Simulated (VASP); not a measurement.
Calculation: PBE GGA, VASP's PBE PAW potentials (set 64) (plane waves; VASP).

VASP input:

File KPOINTS:
```
Automatic mesh
0
Gamma
10 10 8
0 0 0
```

File POSCAR:
```
HfB2
1
    1.5718895128    -2.7225927330    -0.0000000000
    1.5718895128     2.7225927330     0.0000000000
   -0.0000000000    -0.0000000000     3.4846910711
Hf B
1 2
Direct
  0.0000000000   0.0000000000   0.0000000000
  0.3333330000   0.6666670000   0.5000000000
  0.6666670000   0.3333330000   0.5000000000
```

### INCAR
```
SYSTEM = HfB2
PREC = Accurate; ENCUT = 520; LREAL = .FALSE.
LASPH = .TRUE.
EDIFF = 1E-6; NELM = 100; ALGO = Normal
LMAXMIX = 6
ISMEAR = 1; SIGMA = 0.1
GGA = PE
IBRION = 2; NSW = 60; ISIF = 3
EDIFFG = -0.02
LWAVE = .FALSE.; LCHARG = .FALSE.
```

POTCAR, in this order: Hf_pv B (PBE.64 set). Program: vasp_std.

Unless said otherwise, spin-orbit coupling is left out, though it shifts the bands of the heavy elements here.

**Question.** Estimate the energy per atom (σ→0), band gap (on the k-mesh).

**Answer.** 
```
Item                                                         Value
------------------------  ----------------------------------------
energy per atom (σ→0)                               -8.799 eV/atom
band gap (on the k-mesh)  none (metal, semimetal or under 0.01 eV)
```

OSZICAR:
```
...
   1 F= -.26398231E+02 E0= -.26398054E+02  d E =-.263982E+02
       N       E                     dE             d eps       ncg     rms          rms(c)
DAV:   1    -0.263985476833E+02   -0.31698E-03   -0.15998E-02  1784   0.110E+00    0.181E-01
DAV:   2    -0.263984290673E+02    0.11862E-03   -0.20676E-04  2084   0.129E-01    0.715E-02
DAV:   3    -0.263983751592E+02    0.53908E-04   -0.51468E-05  2020   0.585E-02    0.234E-02
DAV:   4    -0.263983720727E+02    0.30865E-05   -0.71508E-06  2216   0.222E-02    0.146E-02
DAV:   5    -0.263983719102E+02    0.16250E-06   -0.36832E-07  1028   0.482E-03
   2 F= -.26398372E+02 E0= -.26398198E+02  d E =-.141032E-03
```

The compound is HfB2 in the AlB2 type structure. This run relaxes it. Symmetry was kept, so distortions that lower it aren't found. The start is the result of an earlier pass.
